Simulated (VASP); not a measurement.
# Driving VASP from ASE on InF3, part 2 of 3

Do ASE scripts that read InF3 from different structure formats give one answer, and do several routes find one equilibrium volume? All runs use LDA. Left out of this account: at least 1 further run (fields: a reference on another mesh). The start is a cell from a database of measured crystal structures.

VASP 6.6.1; LDA; plane waves and PAW (In_d, F).

So far. Step 2 (Self-consistent run (LDA, through ASE)): The pressure is 0.16 GPa and the largest force 0.096 eV/Å, so the cell is not at a minimum at these settings. Step 3 (Total energy, forces and stress (LDA, through ASE)): The energy lies +0.01 meV an atom from the first script, on another mesh.

### 4. Relaxing cell and atoms (LDA, through ASE)

Properties are meant for the cell that this level of theory prefers, so cell and atoms are relaxed first (ISIF = 3) until forces and stress are small; EDIFFG sets the threshold.

run.py

```python
import numpy as np
from ase.calculators.vasp import Vasp
from ase.io import read

atoms = read('InF3.cif')

calc = Vasp(
    xc='lda',
    pp='LDA',
    prec='Accurate',
    encut=520,
    ediff=1e-06,
    nelm=100,
    ismear=-1,
    sigma=0.05,
    lreal=False,
    algo='Normal',
    nbands=42,
    lorbit=11,
    lwave=False,
    lcharg=False,
    kpar=8,
    ibrion=2,
    nsw=60,
    isif=3,
    ediffg=-0.01,
    pp_version='64',
    setups={'In': '_d', 'F': ''},
    kpts=(6, 6, 6),
    gamma=True,
    txt='vasp.out',
)
atoms.calc = calc

print("energy (eV):", round(atoms.get_potential_energy(), 6))
print("Fermi level (eV):", round(calc.get_fermi_level(), 4))
print("forces (eV/A):")
print(np.round(atoms.get_forces(), 4))
print("stress (GPa, Voigt, tension positive):", np.round(atoms.get_stress() * 160.21766, 3))
print("cell (A, degrees):", np.round(atoms.cell.cellpar(), 4))
print("volume (A^3):", round(atoms.get_volume(), 4))
print("positions:")
print(np.round(atoms.get_scaled_positions(), 5))
```

InF3.cif

```cif
data_InF3
_cell_length_a 5.72059189
_cell_length_b 5.72059189
_cell_length_c 5.72059189
_cell_angle_alpha 56.44273367
_cell_angle_beta 56.44273367
_cell_angle_gamma 56.44273367
_space_group_name_H-M_alt 'P1'
_space_group_name_Hall 'P 1'
_space_group_IT_number 1
loop_
_space_group_symop_operation_xyz
'x,y,z'
loop_
_atom_site_label
_atom_site_type_symbol
_atom_site_symmetry_multiplicity
_atom_site_Wyckoff_symbol
_atom_site_fract_x
_atom_site_fract_y
_atom_site_fract_z
_atom_site_occupancy
In1 In 1 a 0.0000000000 0.0000000000 0.0000000000 1
In2 In 1 a 0.5000000000 0.5000000000 0.5000000000 1
F1 F 1 a 0.8584000000 0.6416000000 0.2500000000 1
F2 F 1 a 0.2500000000 0.8584000000 0.6416000000 1
F3 F 1 a 0.6416000000 0.2500000000 0.8584000000 1
F4 F 1 a 0.1416000000 0.3584000000 0.7500000000 1
F5 F 1 a 0.7500000000 0.1416000000 0.3584000000 1
F6 F 1 a 0.3584000000 0.7500000000 0.1416000000 1
```

PAW data sets: In_d and F (LDA family, release 64).

On the command line:

```sh
$ export ASE_VASP_COMMAND="mpirun -np 8 vasp_std"
$ python run.py
```

Log:

```text
energy (eV): -40.364101
Fermi level (eV): 0.4261
forces (eV/A):
[[ 0.      0.     -0.    ]
 [ 0.      0.      0.    ]
 [ 0.0042 -0.0078  0.    ]
 [-0.      0.005  -0.0073]
 [-0.0042  0.0028  0.0073]
 [-0.0042  0.0078 -0.    ]
 [ 0.     -0.005   0.0073]
 [ 0.0042 -0.0028 -0.0073]]
stress (GPa, Voigt, tension positive): [ 0.106 -0.022 -0.049  0.036  0.066  0.096]
cell (A, degrees): [ 5.7006  5.7006  5.7006 52.5279 52.5279 52.5279]
volume (A^3): 108.0156
positions:
[[0.     0.     0.    ]
 [0.5    0.5    0.5   ]
 [0.9077 0.5923 0.25  ]
 [0.25   0.9077 0.5923]
 [0.5923 0.25   0.9077]
 [0.0923 0.4077 0.75  ]
 [0.75   0.0923 0.4077]
 [0.4077 0.75   0.0923]]
```

Wall time 5.6 min (8 MPI ranks of Intel Xeon 6975P-C (Granite Rapids), shared host); peak memory 2.9 GiB.

The INCAR that ASE wrote:

```
ENCUT = 520.000000
SIGMA = 0.050000
EDIFF = 1.00e-06
EDIFFG = -1.00e-02
ALGO = Normal
PREC = Accurate
IBRION = 2
ISIF = 3
ISMEAR = -1
KPAR = 8
LORBIT = 11
NBANDS = 42
NELM = 100
NSW = 60
LCHARG = .FALSE.
LWAVE = .FALSE.
LREAL = .FALSE.
```

ASE turned this into the KPOINTS:

```
KPOINTS created by Atomic Simulation Environment
0
Gamma
6 6 6
0 0 0
```

vasp.out:

```text
[... set-up lines as in an earlier step ...]
 entering main loop
       N       E                     dE             d eps       ncg     rms          rms(c)
DAV:   1     0.959353404969E+03    0.95935E+03   -0.33898E+04  2752   0.200E+03
DAV:   2     0.971071445191E+02   -0.86225E+03   -0.81918E+03  3146   0.563E+02
DAV:   3    -0.369579858338E+02   -0.13407E+03   -0.13249E+03  2810   0.232E+02
DAV:   4    -0.443482246751E+02   -0.73902E+01   -0.73199E+01  3438   0.601E+01
DAV:   5    -0.446363479491E+02   -0.28812E+00   -0.28778E+00  3496   0.116E+01    0.169E+01
DAV:   6    -0.404531038962E+02    0.41832E+01   -0.14805E+01  4236   0.476E+01    0.119E+01
DAV:   7    -0.403635673171E+02    0.89537E-01   -0.97909E-01  2972   0.617E+00    0.357E+00
DAV:   8    -0.402934359437E+02    0.70131E-01   -0.76846E-02  3922   0.242E+00    0.129E+00
DAV:   9    -0.402753612864E+02    0.18075E-01   -0.20455E-02  4134   0.213E+00    0.116E-01
DAV:  10    -0.402758393504E+02   -0.47806E-03   -0.51318E-03  3312   0.509E-01    0.190E-01
DAV:  11    -0.402758437939E+02   -0.44435E-05   -0.14189E-04  4354   0.108E-01    0.971E-02
DAV:  12    -0.402758456264E+02   -0.18325E-05   -0.10183E-05  4190   0.253E-02    0.465E-02
DAV:  13    -0.402758450628E+02    0.56363E-06   -0.18316E-06  2172   0.149E-02
   1 F= -.40275845E+02 E0= -.40275845E+02  d E =-.402758E+02
 curvature:   0.00 expect dE= 0.000E+00 dE for cont linesearch  0.000E+00
 trial: gam= 0.00000 g(F)=  0.267E-02 g(S)=  0.517E-03 ort = 0.000E+00 (trialstep = 0.100E+01)
 search vector abs. value=  0.319E-02
 bond charge predicted
       N       E                     dE             d eps       ncg     rms          rms(c)
DAV:   1    -0.402792841598E+02   -0.34385E-02   -0.10484E+00  2866   0.709E+00    0.600E-01
DAV:   2    -0.402787818743E+02    0.50229E-03   -0.30659E-02  3154   0.128E+00    0.157E-01
DAV:   3    -0.402784368006E+02    0.34507E-03   -0.13666E-03  3814   0.370E-01    0.764E-02
DAV:   4    -0.402783462444E+02    0.90556E-04   -0.21353E-04  4058   0.233E-01    0.335E-02
DAV:   5    -0.402783383055E+02    0.79389E-05   -0.48603E-05  3246   0.510E-02    0.261E-02
DAV:   6    -0.402783369544E+02    0.13511E-05   -0.39390E-06  2910   0.211E-02    0.550E-03
DAV:   7    -0.402783370178E+02   -0.63467E-07   -0.87112E-07  1542   0.716E-03
   2 F= -.40278337E+02 E0= -.40278337E+02  d E =-.249196E-02
[... from here on, the cycles between the ionic steps are left out ...]
   3 F= -.40279425E+02 E0= -.40279425E+02  d E =-.358031E-02
   4 F= -.40280724E+02 E0= -.40280724E+02  d E =-.129893E-02
   5 F= -.40284409E+02 E0= -.40284409E+02  d E =-.498373E-02
   6 F= -.40290809E+02 E0= -.40290809E+02  d E =-.113837E-01
   7 F= -.40299848E+02 E0= -.40299848E+02  d E =-.204228E-01
   8 F= -.40303655E+02 E0= -.40303655E+02  d E =-.242292E-01
   9 F= -.40304467E+02 E0= -.40304467E+02  d E =-.250420E-01
  10 F= -.40308618E+02 E0= -.40308618E+02  d E =-.415085E-02
  11 F= -.40308974E+02 E0= -.40308974E+02  d E =-.450673E-02
  12 F= -.40312886E+02 E0= -.40312886E+02  d E =-.391146E-02
  13 F= -.40322951E+02 E0= -.40322951E+02  d E =-.139765E-01
  14 F= -.40334704E+02 E0= -.40334704E+02  d E =-.257303E-01
  15 F= -.40335407E+02 E0= -.40335407E+02  d E =-.264331E-01
  16 F= -.40341367E+02 E0= -.40341367E+02  d E =-.596008E-02
  17 F= -.40341406E+02 E0= -.40341406E+02  d E =-.599851E-02
  18 F= -.40349226E+02 E0= -.40349226E+02  d E =-.782033E-02
  19 F= -.40351639E+02 E0= -.40351639E+02  d E =-.102330E-01
  20 F= -.40354642E+02 E0= -.40354642E+02  d E =-.300294E-02
  21 F= -.40359110E+02 E0= -.40359110E+02  d E =-.747111E-02
  22 F= -.40360734E+02 E0= -.40360734E+02  d E =-.162401E-02
  23 F= -.40362190E+02 E0= -.40362190E+02  d E =-.307984E-02
  24 F= -.40362194E+02 E0= -.40362194E+02  d E =-.308458E-02
  25 F= -.40362330E+02 E0= -.40362330E+02  d E =-.135323E-03
  26 F= -.40362633E+02 E0= -.40362633E+02  d E =-.438968E-03
  27 F= -.40362783E+02 E0= -.40362783E+02  d E =-.588592E-03
  28 F= -.40362802E+02 E0= -.40362802E+02  d E =-.607819E-03
  29 F= -.40363016E+02 E0= -.40363016E+02  d E =-.213952E-03
  30 F= -.40363119E+02 E0= -.40363119E+02  d E =-.317016E-03
  31 F= -.40363189E+02 E0= -.40363189E+02  d E =-.386586E-03
  32 F= -.40363338E+02 E0= -.40363338E+02  d E =-.149165E-03
  33 F= -.40363690E+02 E0= -.40363690E+02  d E =-.500857E-03
  34 F= -.40363981E+02 E0= -.40363981E+02  d E =-.791843E-03
 curvature: -11.74 expect dE=-0.244E-02 dE for cont linesearch -0.229E-06
 trial: gam= 0.23806 g(F)=  0.910E-05 g(S)=  0.198E-03 ort =-0.973E-05 (trialstep = 0.665E+00)
 search vector abs. value=  0.478E-03
 bond charge predicted
       N       E                     dE             d eps       ncg     rms          rms(c)
DAV:   1    -0.403643203576E+02   -0.33967E-03   -0.40233E-02  2748   0.128E+00    0.134E-01
DAV:   2    -0.403642070837E+02    0.11327E-03   -0.93188E-04  3898   0.289E-01    0.765E-02
DAV:   3    -0.403641016717E+02    0.10541E-03   -0.66637E-05  4054   0.119E-01    0.138E-02
DAV:   4    -0.403641008066E+02    0.86518E-06   -0.19547E-05  4160   0.305E-02    0.849E-03
DAV:   5    -0.403641008086E+02   -0.20254E-08   -0.29213E-07  1512   0.423E-03
  35 F= -.40364101E+02 E0= -.40364101E+02  d E =-.120195E-03
 ZBRENT: can't locate minimum, use default step
 trial-energy change:   -0.000120  1 .order   -0.000121   -0.000137   -0.000106
 step:   2.6618(harm=  2.9747)  dis= 0.00221  next Energy=   -40.364286 (dE=-0.305E-03)
 reached required accuracy - stopping structural energy minimisation
```

Parts of OUTCAR (step 4):

```text
 Found     32 irreducible k-points:

   NELECT =      68.0000    total number of electrons

 E-fermi :   0.4261

 k-point     1 :       0.0000    0.0000    0.0000
  band No.  band energies     occupation
    ...
     30      -0.9263      2.00000
     31      -0.8989      2.00000
     32      -0.8989      2.00000
     33      -0.7154      2.00000
     34      -0.7154      2.00000
     35       3.4780      0.00000
     36       9.0595      0.00000
     37       9.8097      0.00000
     38      11.1014      0.00000
     39      11.1014      0.00000
    ...

 k-point     2 :       0.1667   -0.0000   -0.0000
  band No.  band energies     occupation
    ...
     30      -0.9717      2.00000
     31      -0.9523      2.00000
     32      -0.9325      2.00000
     33      -0.8317      2.00000
     34      -0.7490      2.00000
     35       3.9328      0.00000
     36       8.5258      0.00000
     37      10.1614      0.00000
     38      10.7179      0.00000
     39      11.1804      0.00000
    ...

  Total       -0.0713106      0.0146122      0.0328627     -0.0647668     -0.0239543     -0.0446345
  in kB       -1.0577381      0.2167399      0.4874469     -0.9606755     -0.3553094     -0.6620563
  external PRESSURE =      -0.1178505 kB  Pullay stress =       0.0000000 kB

  energy-cutoff  :      520.00
  volume of cell :      108.02
      direct lattice vectors                 reciprocal lattice vectors
     5.695718821  0.193888210  0.133619431     0.181961925 -0.127298595 -0.087728727
     3.309997032  4.639259119  0.133619431    -0.005499092  0.222001879 -0.087728727
     3.309997032  1.776394412  4.287773574    -0.005499092 -0.002951228  0.238689032

 POSITION                                       TOTAL-FORCE (eV/Angst)
 -----------------------------------------------------------------------------------
      3.31000      1.77639      4.28777         0.000000      0.000000     -0.000000
      6.15786      3.30477      2.27751         0.000000      0.000000      0.000000
      7.95803      3.36790      1.27237         0.004185     -0.007797      0.000000
      6.38893      5.31170      2.69432        -0.000000      0.005022     -0.007287
      7.20555      2.88710      4.00458        -0.004185      0.002776      0.007287
      4.35769      3.24164      3.28264        -0.004185      0.007797     -0.000000
      5.92679      1.29784      1.86069         0.000000     -0.005022      0.007287
      5.11017      3.72245      0.55043         0.004185     -0.002776     -0.007287
 -----------------------------------------------------------------------------------
    total drift:                               -0.000000     -0.000000      0.000000

  FREE ENERGIE OF THE ION-ELECTRON SYSTEM (eV)
  ---------------------------------------------------
  free  energy   TOTEN  =       -40.3641008086 eV

  energy  without entropy=      -40.3641008085  energy(sigma->0) =      -40.36410081

 reached required accuracy - stopping structural energy minimisation

 total charge
# of ion       s       p       d       tot
------------------------------------------
    1        0.569   0.633  10.125  11.328
    2        0.569   0.633  10.125  11.328
    3        1.727   4.343   0.000   6.070
    4        1.727   4.343   0.000   6.070
    5        1.727   4.343   0.000   6.070
    6        1.727   4.343   0.000   6.070
    7        1.727   4.343   0.000   6.070
    8        1.727   4.343   0.000   6.070
--------------------------------------------------
tot         11.498  27.327  20.251  59.075

[... 7 parts as in an earlier step ...]

[... 6 further parts left out ...]
```

CONTCAR:

```
In F
   1.00000000000000
     5.6957188210265350    0.1938882097003738    0.1336194309798182
     3.3099970315053309    4.6392591194589032    0.1336194309798182
     3.3099970315053322    1.7763944115389272    4.2877735743006795
  In              F
     2     6
Direct
     0.0000000000000000    0.0000000000000000    1.0000000000000000
     0.5000000000000000    0.5000000000000000    0.5000000000000000
     0.9077045189087619    0.5922954810912381    0.2500000000000000
     0.2500000000000000    0.9077045189087619    0.5922954810912382
     0.5922954810912382    0.2500000000000000    0.9077045189087619
     0.0922954810912380    0.4077045189087620    0.7500000000000000
     0.7500000000000000    0.0922954810912380    0.4077045189087620
     0.4077045189087620    0.7500000000000000    0.0922954810912380
```

After so large a change of volume the plane waves of the start cell no longer fit, so the final stress carries a basis-set error. The run keeps the 12 symmetry operations of its start, so it cannot find a distortion of lower symmetry.

The steps of the relaxation (22 of 35):

```tsv
step	energy less that of the first step (eV)	largest force (eV/Å)	pressure (GPa)	volume (Å³)
1	0.0000	0.0961	0.16	121.49
3	-0.0036	0.0456	-0.76	122.04
4	-0.0049	0.0461	-0.74	121.90
6	-0.0150	0.0493	-0.44	120.69
7	-0.0240	0.0514	-0.11	119.08
9	-0.0286	0.0517	0.30	116.79
11	-0.0331	0.0123	-0.67	116.43
12	-0.0370	0.0103	-0.55	115.78
14	-0.0589	0.0087	0.28	110.02
16	-0.0655	0.0926	-0.56	107.74
17	-0.0656	0.1077	-0.73	107.66
19	-0.0758	0.0650	0.28	105.37
20	-0.0788	0.0707	0.04	105.70
22	-0.0849	0.0619	-0.43	106.59
24	-0.0863	0.0159	0.17	106.38
25	-0.0865	0.0152	0.14	106.45
27	-0.0869	0.0144	-0.13	107.08
29	-0.0872	0.0053	0.01	107.00
30	-0.0873	0.0004	0.09	107.02
32	-0.0875	0.0114	0.20	107.17
33	-0.0878	0.0087	0.14	107.45
35	-0.0883	0.0088	-0.01	108.02
```

```tsv
conventional cell, symmetrised	before	after	change
a (Å)	5.410	5.045	-6.8 %
b (Å)	5.410	5.045	-6.8 %
c (Å)	14.377	14.701	+2.2 %
volume (Å³/atom)	15.19	13.50	-11.1 %
```

The atoms that moved most (Å, as changes of fractional coordinates times the final cell):

```tsv
atom	dx	dy	dz	length
F6	-0.118	0.219	0.000	0.249
F3	0.118	-0.219	0.000	0.249
F7	0.000	-0.141	0.205	0.249
F4	0.000	0.141	-0.205	0.249
F8	0.118	-0.078	-0.205	0.249
F5	-0.118	0.078	0.205	0.249
```

The relaxed structure:

```
In F
1.0
     5.69572    0.19389    0.13362
     3.31000    4.63926    0.13362
     3.31000    1.77639    4.28777
In F
2 6
Direct
  0.00000 0.00000 0.00000
  0.50000 0.50000 0.50000
  0.90770 0.59230 0.25000
  0.25000 0.90770 0.59230
  0.59230 0.25000 0.90770
  0.09230 0.40770 0.75000
  0.75000 0.09230 0.40770
  0.40770 0.75000 0.09230
```

Numbers from this step:

```yaml
irreducible_k_points: 32
free_energy_toten: -40.36 eV
fermi_energy: 0.4261 eV
pressure: -0.01179 GPa
valence_top_at_k: 0, 0, 0
scf_cycles_over_all_ionic_steps: 249
gap_on_the_k_mesh: 4.193 eV
least_direct_gap_on_the_k_mesh: 4.193 eV
```

It ends with a largest force of 0.009 eV/Å and a pressure of -0.01 GPa.

### 5. Equation of state by an ASE loop (LDA)

An ASE loop scales the volume at fixed shape and fractional positions and fits the energies, which gives the bulk modulus of a clamped cell from energies alone.

run.py

```python
import numpy as np
from ase.calculators.vasp import Vasp
from ase.io import read
from ase.eos import EquationOfState
from ase.units import GPa

atoms = read('InF3.cif')

calc = Vasp(
    xc='lda',
    pp='LDA',
    prec='Accurate',
    encut=520,
    ediff=1e-06,
    nelm=100,
    ismear=-1,
    sigma=0.05,
    lreal=False,
    algo='Normal',
    nbands=42,
    lorbit=11,
    lwave=False,
    lcharg=False,
    kpar=8,
    isif=2,
    pp_version='64',
    setups={'In': '_d', 'F': ''},
    kpts=(6, 6, 6),
    gamma=True,
    txt='vasp.out',
)
atoms.calc = calc

cell, volumes, energies = atoms.get_cell(), [], []
for x in [0.94, 0.96, 0.98, 1.0, 1.02, 1.04, 1.06]:
    atoms.set_cell(cell * x ** (1 / 3), scale_atoms=True)
    volumes.append(atoms.get_volume())
    energies.append(atoms.get_potential_energy())
    print(f"{x:.2f}  V = {volumes[-1]:.4f} A^3  E = {energies[-1]:.6f} eV")
v0, e0, b0 = EquationOfState(volumes, energies, eos="birchmurnaghan").fit()
print(f"V0 = {v0:.4f} A^3  E0 = {e0:.6f} eV  B0 = {b0 / GPa:.2f} GPa")
```

InF3.cif is that of step 4.

Log:

```text
0.94  V = 114.1993 A^3  E = -40.074548 eV
0.96  V = 116.6290 A^3  E = -40.184255 eV
0.98  V = 119.0588 A^3  E = -40.249729 eV
1.00  V = 121.4886 A^3  E = -40.275845 eV
1.02  V = 123.9183 A^3  E = -40.266685 eV
1.04  V = 126.3481 A^3  E = -40.226237 eV
1.06  V = 128.7779 A^3  E = -40.157974 eV
V0 = 122.0354 A^3  E0 = -40.276661 eV  B0 = 113.26 GPa
```

Run time: 1.9 min. Hardware: 8 MPI ranks; peak memory 2.6 GiB; 13 min of CPU time.

The INCAR that ASE wrote:

```
ENCUT = 520.000000
SIGMA = 0.050000
EDIFF = 1.00e-06
ALGO = Normal
PREC = Accurate
ISIF = 2
ISMEAR = -1
KPAR = 8
LORBIT = 11
NBANDS = 42
NELM = 100
LCHARG = .FALSE.
LWAVE = .FALSE.
LREAL = .FALSE.
```

The KPOINTS that ASE wrote:

```
KPOINTS created by Atomic Simulation Environment
0
Gamma
6 6 6
0 0 0
```

vasp.out (the last of its runs):

```text
[banner, memory and clock lines left out]
running    8 mpi-ranks, on    1 nodes
 distrk:  each k-point on    1 cores,    8 groups
 distr:  one band on    1 cores,    1 groups

 POSCAR found type information on POSCAR InF
 POSCAR found :  2 types and       8 ions
 [... a notice as in an earlier step ...]

 LDA part: xc-table for (Slater(with rela. corr.)+CA(PZ))
 , standard interpolation
 POSCAR, INCAR and KPOINTS ok, starting setup
 FFT: planning ... GRIDC
 FFT: planning ... GRID_SOFT
 FFT: planning ... GRID
 WAVECAR not read
 WARNING: random wavefunctions but no delay for mixing, default for NELMDL
 entering main loop
       N       E                     dE             d eps       ncg     rms          rms(c)
DAV:   1     0.954173943105E+03    0.95417E+03   -0.33600E+04  2696   0.197E+03
DAV:   2     0.101220759977E+03   -0.85295E+03   -0.81339E+03  3128   0.551E+02
DAV:   3    -0.366506939644E+02   -0.13787E+03   -0.13568E+03  2828   0.232E+02
DAV:   4    -0.443626418233E+02   -0.77119E+01   -0.76391E+01  3408   0.603E+01
DAV:   5    -0.446680977505E+02   -0.30546E+00   -0.30512E+00  3592   0.118E+01    0.157E+01
DAV:   6    -0.403830965073E+02    0.42850E+01   -0.15386E+01  4190   0.468E+01    0.111E+01
DAV:   7    -0.402620054121E+02    0.12109E+00   -0.94085E-01  2940   0.603E+00    0.333E+00
DAV:   8    -0.401794984298E+02    0.82507E-01   -0.80205E-02  4038   0.255E+00    0.127E+00
DAV:   9    -0.401573993257E+02    0.22099E-01   -0.26723E-02  4174   0.224E+00    0.120E-01
DAV:  10    -0.401579934221E+02   -0.59410E-03   -0.65375E-03  3712   0.616E-01    0.194E-01
DAV:  11    -0.401579723968E+02    0.21025E-04   -0.20138E-04  4220   0.141E-01    0.111E-01
DAV:  12    -0.401579741335E+02   -0.17367E-05   -0.26285E-05  4134   0.487E-02    0.539E-02
DAV:  13    -0.401579735227E+02    0.61081E-06   -0.42478E-06  2626   0.144E-02
   1 F= -.40157974E+02 E0= -.40157974E+02  d E =-.223145E-10
```

From OUTCAR (step 5):

```text
   ENCUT  =  520.0 eV  38.22 Ry    6.18 a.u.  10.85 10.85 10.85*2*pi/ulx,y,z

   NELECT =      68.0000    total number of electrons

 E-fermi :  -0.9733

 k-point     1 :       0.0000    0.0000    0.0000
  band No.  band energies     occupation
    ...
     30      -2.4906      2.00000
     31      -2.3854      2.00000
     32      -2.3854      2.00000
     33      -2.2126      2.00000
     34      -2.2126      2.00000
     35       1.6292      0.00000
     36       7.2362      0.00000
     37       8.1846      0.00000
     38       8.7676      0.00000
     39       8.7676      0.00000
    ...

  Total       -4.7286679     -4.5017495     -4.4535506     -0.1710465     -0.0632622     -0.1178779
  in kB      -58.8312516    -56.0080684    -55.4084068     -2.1280579     -0.7870702     -1.4665661
  external PRESSURE =     -56.7492423 kB  Pullay stress =       0.0000000 kB

 POSITION                                       TOTAL-FORCE (eV/Angst)
 -----------------------------------------------------------------------------------
      0.00000      0.00000      0.00000         0.000000     -0.000000      0.000000
      6.14059      3.29550      2.27112         0.000000     -0.000000      0.000000
      7.88156      3.55119      1.13556        -0.095065      0.177137      0.000000
      6.29448      5.28258      2.91430         0.000000     -0.114078      0.165532
      7.31601      2.70049      3.89906         0.095065     -0.063059     -0.165532
      4.39962      3.03982      3.40668         0.095065     -0.177137     -0.000000
      5.98669      1.30842      1.62794         0.000000      0.114078     -0.165532
      4.96516      3.89051      0.64318        -0.095065      0.063059      0.165532
 -----------------------------------------------------------------------------------
    total drift:                               -0.000000     -0.000000      0.000000

  FREE ENERGIE OF THE ION-ELECTRON SYSTEM (eV)
  ---------------------------------------------------
  free  energy   TOTEN  =       -40.1579735227 eV

  energy  without entropy=      -40.1579735227  energy(sigma->0) =      -40.15797352

[... 4 parts as in an earlier step ...]

[... 12 further parts left out ...]
```

Numbers from this step:

* bulk modulus: 113.3 GPa
* equilibrium volume of the fit: 15.25 Å³/atom

The fit over cells of fixed shape and fractional positions puts the volume +12.98 % from the relaxed one.

[end of part 2 of 3]

[Lines on the potential files, build, host, timing and source positions are cut from VASP's logs without a mark.]

[Logs are printed without paths, hosts, clocks, repeated set-up lines and the standing remarks that a program may print on its own settings, such as how far it seeks lower states.]

[Hosts, paths, dates, database ids (printed as entryN), source tags and the programs' standing remarks are cut or masked in the printed files.]

[A measured line is paired with the nearest computed mode of its activity, which favours agreement.]

[In band tables of VASP the shares of atoms and orbitals are scaled to a sum of 1 inside the atoms' spheres.]
